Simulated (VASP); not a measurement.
Calculation: PBEsol GGA, VASP's PBE PAW potentials (set 64) (plane waves; VASP).

VASP ran on this input.

**POSCAR**
```
Tc
1
   -2.4489571790     2.4489571790     1.2644321102
    2.4489571790    -2.4489571790     1.2644321102
    2.4489571790     2.4489571790    -1.2644321102
Tc
2
Direct
  0.7500000000   0.2500000000   0.5000000000
  0.0000000000   1.0000000000   0.0000000000
```

### KPOINTS
```
Automatic mesh
0
Gamma
14 14 14
0 0 0
```

### INCAR
```
SYSTEM = Tc
PREC = Accurate
ENCUT = 530
EDIFF = 1E-7
NELM = 100
ALGO = Normal
LREAL = .FALSE.
LASPH = .TRUE.
ISMEAR = 1
SIGMA = 0.1
GGA = PS
LMAXMIX = 4
LWAVE = .FALSE.
LCHARG = .FALSE.
IBRION = 6
ISIF = 3
NFREE = 2
POTIM = 0.015
NSW = 1
```

POTCAR, in this order: Tc_pv (PBE.64 set). Program: vasp_std.

The run wrote:

**OSZICAR**
```
...
   8 F= -.20827802E+02 E0= -.20827772E+02  d E =-.913951E-04
       N       E                     dE             d eps       ncg     rms          rms(c)
DAV:   1    -0.208930204846E+02   -0.65218E-01   -0.26271E+00 28612   0.116E+01    0.182E+00
DAV:   2    -0.208399515076E+02    0.53069E-01   -0.79280E-02 29860   0.252E+00    0.794E-01
DAV:   3    -0.208277091817E+02    0.12242E-01   -0.38531E-02 32361   0.157E+00    0.106E-01
DAV:   4    -0.208277895727E+02   -0.80391E-04   -0.52792E-04 26076   0.280E-01    0.319E-02
DAV:   5    -0.208278009340E+02   -0.11361E-04   -0.27157E-05 28230   0.335E-02    0.710E-03
DAV:   6    -0.208278020969E+02   -0.11629E-05   -0.12454E-06 29032   0.110E-02    0.264E-03
DAV:   7    -0.208278020672E+02    0.29668E-07   -0.29348E-08 15240   0.205E-03
   9 F= -.20827802E+02 E0= -.20827772E+02  d E =-.913220E-04
       N       E                     dE             d eps       ncg     rms          rms(c)
DAV:   1    -0.208505623714E+02   -0.22760E-01   -0.25282E+00 25308   0.140E+01    0.112E+00
DAV:   2    -0.208284670029E+02    0.22095E-01   -0.47099E-02 28550   0.210E+00    0.544E-01
DAV:   3    -0.208240102334E+02    0.44568E-02   -0.22685E-02 31439   0.118E+00    0.136E-01
DAV:   4    -0.208254141090E+02   -0.14039E-02   -0.20944E-03 32118   0.421E-01    0.240E-02
DAV:   5    -0.208255916014E+02   -0.17749E-03   -0.67177E-05 27746   0.790E-02    0.691E-03
DAV:   6    -0.208256198163E+02   -0.28215E-04   -0.25706E-06 28386   0.155E-02    0.277E-03
DAV:   7    -0.208256218337E+02   -0.20174E-05   -0.98230E-08 15972   0.310E-03    0.251E-04
DAV:   8    -0.208256225261E+02   -0.69241E-06   -0.96500E-09 13035   0.121E-03    0.109E-04
DAV:   9    -0.208256223686E+02    0.15756E-06   -0.17799E-09 12860   0.483E-04    0.276E-05
DAV:  10    -0.208256223642E+02    0.43478E-08   -0.43699E-10 12833   0.213E-04
  10 F= -.20825622E+02 E0= -.20825631E+02  d E =0.251909E-04
       N       E                     dE             d eps       ncg     rms          rms(c)
DAV:   1    -0.209095766791E+02   -0.83954E-01   -0.31349E+00 26167   0.141E+01    0.190E+00
DAV:   2    -0.208396027743E+02    0.69974E-01   -0.11140E-01 29114   0.299E+00    0.781E-01
DAV:   3    -0.208255431338E+02    0.14060E-01   -0.46871E-02 30297   0.163E+00    0.118E-01
DAV:   4    -0.208256133707E+02   -0.70237E-04   -0.85659E-04 26269   0.360E-01    0.336E-02
DAV:   5    -0.208256204547E+02   -0.70840E-05   -0.44992E-05 28921   0.458E-02    0.109E-02
DAV:   6    -0.208256222649E+02   -0.18101E-05   -0.29466E-06 27462   0.191E-02    0.364E-03
DAV:   7    -0.208256223321E+02   -0.67209E-07   -0.12573E-07 18069   0.318E-03
  11 F= -.20825622E+02 E0= -.20825631E+02  d E =0.252207E-04
       N       E                     dE             d eps       ncg     rms          rms(c)
DAV:   1    -0.208578028205E+02   -0.32181E-01   -0.23469E+00 26821   0.120E+01    0.111E+00
DAV:   2    -0.208323925749E+02    0.25410E-01   -0.45043E-02 29244   0.205E+00    0.543E-01
DAV:   3    -0.208247995630E+02    0.75930E-02   -0.24790E-02 30446   0.125E+00    0.133E-01
DAV:   4    -0.208254815306E+02   -0.68197E-03   -0.28345E-03 29531   0.454E-01    0.220E-02
DAV:   5    -0.208255973564E+02   -0.11583E-03   -0.80591E-05 27987   0.893E-02    0.707E-03
DAV:   6    -0.208256159801E+02   -0.18624E-04   -0.31339E-06 28507   0.166E-02    0.303E-03
DAV:   7    -0.208256183332E+02   -0.23532E-05   -0.20237E-07 18258   0.473E-03    0.376E-04
DAV:   8    -0.208256186142E+02   -0.28095E-06   -0.15860E-08 13082   0.148E-03    0.150E-04
DAV:   9    -0.208256184712E+02    0.14294E-06   -0.33678E-09 12909   0.617E-04    0.430E-05
DAV:  10    -0.208256184624E+02    0.88667E-08   -0.79060E-10 12814   0.276E-04
  12 F= -.20825618E+02 E0= -.20825628E+02  d E =0.283278E-04
       N       E                     dE             d eps       ncg     rms          rms(c)
DAV:   1    -0.209096403891E+02   -0.84022E-01   -0.30251E+00 26284   0.138E+01    0.190E+00
DAV:   2    -0.208396064640E+02    0.70034E-01   -0.11073E-01 28803   0.298E+00    0.783E-01
DAV:   3    -0.208255431337E+02    0.14063E-01   -0.46943E-02 30332   0.163E+00    0.115E-01
DAV:   4    -0.208256100506E+02   -0.66917E-04   -0.85450E-04 26205   0.360E-01    0.330E-02
DAV:   5    -0.208256166305E+02   -0.65799E-05   -0.45360E-05 28890   0.460E-02    0.108E-02
DAV:   6    -0.208256183711E+02   -0.17407E-05   -0.29622E-06 27355   0.192E-02    0.362E-03
DAV:   7    -0.208256184353E+02   -0.64170E-07   -0.12715E-07 18356   0.318E-03
  13 F= -.20825618E+02 E0= -.20825628E+02  d E =0.283625E-04
       N       E                     dE             d eps       ncg     rms          rms(c)
DAV:   1    -0.208365569006E+02   -0.10939E-01   -0.34627E+00 31766   0.260E+01    0.941E-01
DAV:   2    -0.208294048138E+02    0.71521E-02   -0.12481E-01 25479   0.358E+00    0.397E-01
DAV:   3    -0.208260033669E+02    0.34014E-02   -0.11483E-02 30891   0.837E-01    0.620E-02
DAV:   4    -0.208260169840E+02   -0.13617E-04   -0.22966E-04 26052   0.158E-01    0.334E-02
DAV:   5    -0.208260172600E+02   -0.27597E-06   -0.25673E-05 29346   0.625E-02    0.420E-03
DAV:   6    -0.208260173420E+02   -0.82005E-07   -0.15546E-06 26393   0.121E-02    0.203E-03
DAV:   7    -0.208260173258E+02    0.16214E-07   -0.64540E-08 13817   0.259E-03
  14 F= -.20826017E+02 E0= -.20826008E+02  d E =-.274012E-04
       N       E                     dE             d eps       ncg     rms          rms(c)
DAV:   1    -0.208127539244E+02    0.13263E-01   -0.50345E+00 31942   0.303E+01    0.234E-01
DAV:   2    -0.208265164347E+02   -0.13763E-01   -0.14472E-01 26989   0.337E+00    0.175E-01
DAV:   3    -0.208262005598E+02    0.31587E-03   -0.13785E-03 29405   0.354E-01    0.965E-02
DAV:   4    -0.208260266841E+02    0.17388E-03   -0.53132E-04 27838   0.283E-01    0.207E-02
DAV:   5    -0.208260182505E+02    0.84335E-05   -0.45572E-05 25864   0.556E-02    0.718E-03
DAV:   6    -0.208260174334E+02    0.81716E-06   -0.24936E-06 30394   0.183E-02    0.135E-03
DAV:   7    -0.208260173259E+02    0.10752E-06   -0.21401E-07 17907   0.650E-03    0.466E-04
DAV:   8    -0.208260173193E+02    0.65297E-08   -0.42446E-08 12898   0.197E-03
  15 F= -.20826017E+02 E0= -.20826008E+02  d E =-.274076E-04
       N       E                     dE             d eps       ncg     rms          rms(c)
DAV:   1    -0.208141526087E+02    0.11865E-01   -0.46339E+00 18456   0.344E+01    0.194E-01
DAV:   2    -0.208265260259E+02   -0.12373E-01   -0.12906E-01 14568   0.371E+00    0.107E-01
DAV:   3    -0.208264294607E+02    0.96565E-04   -0.11456E-03 18386   0.377E-01    0.454E-02
DAV:   4    -0.208263980403E+02    0.31420E-04   -0.97934E-05 16100   0.136E-01    0.957E-03
DAV:   5    -0.208263961801E+02    0.18603E-05   -0.10407E-05 16008   0.412E-02    0.163E-03
DAV:   6    -0.208263953606E+02    0.81951E-06   -0.35392E-07 13563   0.615E-03    0.888E-04
DAV:   7    -0.208263940928E+02    0.12678E-05   -0.95129E-08  7649   0.343E-03    0.174E-04
DAV:   8    -0.208263937134E+02    0.37943E-06   -0.16821E-08  7420   0.128E-03    0.649E-05
DAV:   9    -0.208263936344E+02    0.78945E-07   -0.25160E-09  7409   0.473E-04
  16 F= -.20826394E+02 E0= -.20826441E+02  d E =0.143120E-03
       N       E                     dE             d eps       ncg     rms          rms(c)
DAV:   1    -0.208076628740E+02    0.18731E-01   -0.70459E+00 18474   0.406E+01    0.275E-01
DAV:   2    -0.208267646972E+02   -0.19102E-01   -0.20458E-01 14817   0.427E+00    0.151E-01
DAV:   3    -0.208264577881E+02    0.30691E-03   -0.22985E-03 18169   0.540E-01    0.553E-02
DAV:   4    -0.208264010028E+02    0.56785E-04   -0.14644E-04 15323   0.153E-01    0.166E-02
DAV:   5    -0.208263936078E+02    0.73950E-05   -0.23431E-05 17020   0.681E-02    0.270E-03
DAV:   6    -0.208263935583E+02    0.49460E-07   -0.88833E-07 14850   0.973E-03
  17 F= -.20826394E+02 E0= -.20826441E+02  d E =0.143051E-03
```

**OUTCAR**
```
------------------------ aborting loop because EDIFF is reached ----------------------------------------
  FORCE on cell =-STRESS in cart. coord.  units (eV):
  Direction    XX          YY          ZZ          XY          YZ          ZX
  --------------------------------------------------------------------------------------
  Total        0.2636001      0.1098624      0.1510513      0.0000000      0.0000000      0.0000000
  in kB       13.9231743      5.8028563      7.9784223      0.0000000      0.0000000      0.0000000
  external PRESSURE =       9.2348177 kB  Pullay stress =       0.0000000 kB
  volume of cell :       30.33
      direct lattice vectors                 reciprocal lattice vectors
    -2.448957179  2.448957179  1.264432110     0.000000000  0.204168535  0.395434437
     2.448957179 -2.448957179  1.264432110     0.204168535  0.000000000  0.395434437
     2.448957179  2.448957179 -1.264432110     0.204168535  0.204168535  0.000000000
 POSITION                                       TOTAL-FORCE (eV/Angst)
 -----------------------------------------------------------------------------------
      0.00000      2.44896      0.61722        -0.000000     -0.000000     -0.022428
      0.00000      0.00000      0.00000         0.000000      0.000000      0.022428
 -----------------------------------------------------------------------------------
    total drift:                               -0.000000     -0.000000     -0.009393
  FREE ENERGIE OF THE ION-ELECTRON SYSTEM (eV)
  ---------------------------------------------------
  free  energy   TOTEN  =       -20.8263935583 eV

  energy  without entropy=      -20.8265366096  energy(sigma->0) =      -20.82644124

   1 f  =    2.904443 THz    18.249155 2PiTHz   96.881799 cm-1    12.011807 meV
             X         Y         Z           dx          dy          dz
      0.000000  2.448957  0.632216     0.699983    0.100122    0.000000
      0.000000  0.000000  0.000000    -0.699983   -0.100122    0.000000

   2 f  =    2.904443 THz    18.249155 2PiTHz   96.881799 cm-1    12.011807 meV
             X         Y         Z           dx          dy          dz
      0.000000  2.448957  0.632216     0.100122   -0.699983    0.000000
      0.000000  0.000000  0.000000    -0.100122    0.699983    0.000000

   3 f  =    0.000000 THz     0.000000 2PiTHz    0.000000 cm-1     0.000000 meV
             X         Y         Z           dx          dy          dz
      0.000000  2.448957  0.632216     0.000000    0.000000   -0.707107
      0.000000  0.000000  0.000000     0.000000    0.000000   -0.707107

   4 f  =    0.000000 THz     0.000000 2PiTHz    0.000000 cm-1     0.000000 meV
             X         Y         Z           dx          dy          dz
      0.000000  2.448957  0.632216     0.270598   -0.653281    0.000000
      0.000000  0.000000  0.000000     0.270598   -0.653281    0.000000

   5 f/i=    0.000000 THz     0.000000 2PiTHz    0.000001 cm-1     0.000000 meV
             X         Y         Z           dx          dy          dz
      0.000000  2.448957  0.632216     0.653281    0.270598    0.000000
      0.000000  0.000000  0.000000     0.653281    0.270598    0.000000

   6 f/i=    2.719308 THz    17.085913 2PiTHz   90.706335 cm-1    11.246147 meV
             X         Y         Z           dx          dy          dz
      0.000000  2.448957  0.632216     0.000000    0.000000   -0.707107
      0.000000  0.000000  0.000000     0.000000    0.000000    0.707107

 ELASTIC MODULI CONTR FROM IONIC RELAXATION (kBar)
 Direction    XX          YY          ZZ          XY          YZ          ZX
 --------------------------------------------------------------------------------
 XX          -0.0000      0.0000      0.0000      0.0000      0.0000      0.0000
 YY           0.0000     -0.0000      0.0000      0.0000     -0.0000      0.0000
 ZZ           0.0000      0.0000      0.0000      0.0000      0.0000      0.0000
 XY           0.0000      0.0000      0.0000      0.0000      0.0000      0.0000
 YZ           0.0000     -0.0000      0.0000      0.0000    -56.7533      0.0000
 ZX           0.0000      0.0000      0.0000      0.0000      0.0000    -56.7529
 --------------------------------------------------------------------------------

 TOTAL ELASTIC MODULI (kBar)
 Direction    XX          YY          ZZ          XY          YZ          ZX
 --------------------------------------------------------------------------------
 XX        3390.8052   2545.0588   2013.8559      0.0000      0.0000      0.0000
 YY        2545.0588   3390.8052   2013.8559      0.0000     -0.0000      0.0000
 ZZ        2013.8559   2013.8559   4589.3904      0.0000      0.0000      0.0000
 XY           0.0000      0.0000      0.0000   -752.7242      0.0000      0.0000
 YZ           0.0000     -0.0000      0.0000      0.0000    214.8701      0.0000
 ZX           0.0000      0.0000      0.0000      0.0000      0.0000    214.8709
 --------------------------------------------------------------------------------
```
(Selected blocks of OUTCAR.)

Finite-difference elastic constants of metals are sensitive to mesh and smearing; shear constants can be off by tens of GPa.

The structure was generated: Tc was put into the beta-Sn type (I4_1/amd), which need not be its known phase. It was relaxed first, but is no minimum: one zone-centre mode is imaginary (91 cm-1) and the XY shear modulus is negative (-75 GPa). Moving the atoms along that mode makes the XX and YY stresses differ, yet the table of ionic relaxation holds zeros there. The unstable mode is left out, so the total XX-XX, YY-YY and XX-YY moduli are clamped-ion values, not relaxed ones.
